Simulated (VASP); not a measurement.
All values below come from PBE GGA, VASP's PBE PAW potentials (set 64) (plane waves; VASP).

VASP ran on this input.

### KPOINTS
```
Automatic mesh
0
Gamma
6 6 6
0.5 0.5 0.5
```

INCAR:
```
ALGO  =  Normal
EDIFF  =  1E-6
ENCUT  =  400
GGA  =  PE
ISIF  =  2
ISMEAR  =  -1
ISPIN  =  2
LASPH  =  .TRUE.
LCHARG  =  .FALSE.
LMAXMIX  =  4
LORBIT  =  11
LREAL  =  .FALSE.
LWAVE  =  .FALSE.
NELM  =  100
PREC  =  Accurate
SIGMA  =  0.1
SYSTEM  =  Cr2O3
```

File POSCAR:
```
Cr2O3
1
    2.4408240000     1.4092100000     4.3946810000
   -2.4408240000     1.4092100000     4.3946810000
    0.0000000000    -2.8184220000     4.3946810000
Cr O
4 6
Direct
  0.3498500000   0.3498500000   0.3498500000
  0.6501500000   0.6501500000   0.6501500000
  0.1501500000   0.1501500000   0.1501500000
  0.8498500000   0.8498500000   0.8498500000
  0.5516950000   0.2500000000   0.9483050000
  0.4483050000   0.7500000000   0.0516950000
  0.9483050000   0.5516950000   0.2500000000
  0.0516950000   0.4483050000   0.7500000000
  0.2500000000   0.9483050000   0.5516950000
  0.7500000000   0.0516950000   0.4483050000
```

POTCAR, in this order: Cr_pv O (PBE.64 set). Program: vasp_std. The INCAR's line for the spin-polarised start is left out here.

What VASP printed:

**OSZICAR**
```
       N       E                     dE             d eps       ncg     rms          rms(c)
DAV:   1     0.105319776022E+04    0.10532E+04   -0.39579E+04  6512   0.147E+03
DAV:   2     0.817171070179E+01   -0.10450E+04   -0.96340E+03  6736   0.487E+02
DAV:   3    -0.100353774768E+03   -0.10853E+03   -0.10593E+03  6752   0.169E+02
DAV:   4    -0.103239131614E+03   -0.28854E+01   -0.28657E+01  7208   0.274E+01
DAV:   5    -0.103317751528E+03   -0.78620E-01   -0.78567E-01  8376   0.399E+00    0.487E+01
DAV:   6    -0.878307799157E+02    0.15487E+02   -0.10944E+02  8016   0.723E+01    0.262E+01
DAV:   7    -0.867501022132E+02    0.10807E+01   -0.19121E+01  7344   0.404E+01    0.209E+01
DAV:   8    -0.868380507688E+02   -0.87949E-01   -0.13784E+00  6720   0.596E+00    0.118E+01
DAV:   9    -0.867699518084E+02    0.68099E-01   -0.64216E-01  7936   0.643E+00    0.333E+00
DAV:  10    -0.867635264638E+02    0.64253E-02   -0.31395E-01  7272   0.529E+00    0.199E+00
DAV:  11    -0.867668113137E+02   -0.32848E-02   -0.26372E-02  6624   0.138E+00    0.249E-01
DAV:  12    -0.867670863574E+02   -0.27504E-03   -0.27694E-03  7912   0.271E-01    0.204E-01
DAV:  13    -0.867672226559E+02   -0.13630E-03   -0.28191E-04  7336   0.103E-01    0.447E-02
DAV:  14    -0.867672249159E+02   -0.22600E-05   -0.39411E-05  7976   0.410E-02    0.265E-02
DAV:  15    -0.867672253987E+02   -0.48279E-06   -0.63115E-06  6240   0.190E-02
   1 F= -.86767225E+02 E0= -.86758699E+02  d E =-.170523E-01  mag=    11.9670
```

OUTCAR:
```
------------------------ aborting loop because EDIFF is reached ----------------------------------------
  FORCE on cell =-STRESS in cart. coord.  units (eV):
  Direction    XX          YY          ZZ          XY          YZ          ZX
  --------------------------------------------------------------------------------------
  Total       10.5898530     10.5898571     10.2563313      0.0000000     -0.0000016     -0.0000000
  in kB      187.0723145    187.0723870    181.1805739      0.0000000     -0.0000275     -0.0000000
  external PRESSURE =     185.1084251 kB  Pullay stress =       0.0000000 kB
  volume of cell :       90.70
      direct lattice vectors                 reciprocal lattice vectors
     2.440824000  1.409210000  4.394681000     0.204848854  0.118269518  0.075849285
    -2.440824000  1.409210000  4.394681000    -0.204848854  0.118269518  0.075849285
     0.000000000 -2.818422000  4.394681000     0.000000000 -0.236539037  0.075849231
 POSITION                                       TOTAL-FORCE (eV/Angst)
 -----------------------------------------------------------------------------------
      0.00000     -0.00000      4.61244         0.000000     -0.000000      0.380141
      0.00000     -0.00000      8.57161         0.000000      0.000000     -0.380141
      0.00000     -0.00000      1.97958         0.000000      0.000000     -0.380141
      0.00000     -0.00000     11.20446         0.000000     -0.000000      0.380141
      0.73638     -1.54297      7.69069         0.126060      0.218343      0.000000
     -0.73638      1.54297      5.49335        -0.126060     -0.218343      0.000000
      0.96806      1.40921      7.69069        -0.252121      0.000000      0.000000
     -0.96806     -1.40921      5.49335         0.252121     -0.000000      0.000000
     -1.70444      0.13375      7.69069         0.126060     -0.218343      0.000000
      1.70444     -0.13376      5.49335        -0.126060      0.218343      0.000000
 -----------------------------------------------------------------------------------
    total drift:                               -0.000000      0.000000      0.000000
  FREE ENERGIE OF THE ION-ELECTRON SYSTEM (eV)
  ---------------------------------------------------
  free  energy   TOTEN  =       -86.7672253987 eV

  energy  without entropy=      -86.7501730745  energy(sigma->0) =      -86.75869924

 total charge

# of ion       s       p       d       tot
------------------------------------------
    1        0.317   6.398   4.173  10.888
    2        0.317   6.398   4.173  10.888
    3        0.317   6.398   4.173  10.888
    4        0.317   6.398   4.173  10.888
    5        1.586   3.555   0.000   5.141
    6        1.586   3.555   0.000   5.141
    7        1.586   3.555   0.000   5.141
    8        1.586   3.555   0.000   5.141
    9        1.586   3.555   0.000   5.141
   10        1.586   3.555   0.000   5.141
--------------------------------------------------
tot         10.786  46.922  16.692  74.399

 magnetization (x)

# of ion       s       p       d       tot
------------------------------------------
    1        0.027   0.036   2.779   2.843
    2        0.027   0.036   2.779   2.843
    3        0.027   0.036   2.779   2.843
    4        0.027   0.036   2.779   2.843
    5       -0.001   0.011   0.000   0.010
    6       -0.001   0.011   0.000   0.010
    7       -0.001   0.011   0.000   0.010
    8       -0.001   0.011   0.000   0.010
    9       -0.001   0.011   0.000   0.010
   10       -0.001   0.011   0.000   0.010
--------------------------------------------------
tot          0.102   0.211  11.117  11.429
```
(Selected blocks of OUTCAR.)

At this cut-off the stress carries a Pulay error, which pulls relaxed volumes low. The run has a spin-polarised start. The moments came out parallel: this is a ferromagnetic state, whereas the ground state of Cr2O3 is antiferromagnetic. Other spin orders were not tried in this run.

The structure is corundum-type Cr2O3 from a computed database, with its cell scaled and not relaxed afterwards. The large positive pressure shows that the crystal is compressed here, so the energy, forces and stress aren't those of Cr2O3 at its equilibrium volume.
